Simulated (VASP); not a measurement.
A 63-atom supercell of CdTe (zinc blende) holds Cd vacancy in charge state -1. It is relaxed twice, with the total moment held at 1 and at 3 μB. Level of theory: PBE GGA, VASP's PBE PAW potentials (set 64) (plane waves; VASP). Run with PREC = Normal, LREAL = Auto, ISYM = 0, NELECT = 565.0, EDIFF = 1E-5, 400 eV cut-off, 1×1×1 Γ-centred mesh, Gaussian smearing of 0.050 eV, potentials Cd Te.

The cell is charged, with a uniform compensating background. The supercell is sampled at Γ alone, which is coarse: total energies, pressure and levels can be off, energies of defects by several tenths of an eV.

Which spin state lies lower, and by how much?

The state with 1 μB lies lower, by 0.58 eV. Holding the moment at 3 μB lifts an electron from the top of the valence band into the conduction band, so the difference mostly reflects the host's band gap, which PBE underestimates, and not a coupling of spins at the vacancy. In both states the smearing spreads the holes over nearly degenerate levels, so a hole localized on one Te atom isn't tested.

The cell is a supercell with a defect, built from CdTe (zinc blende).
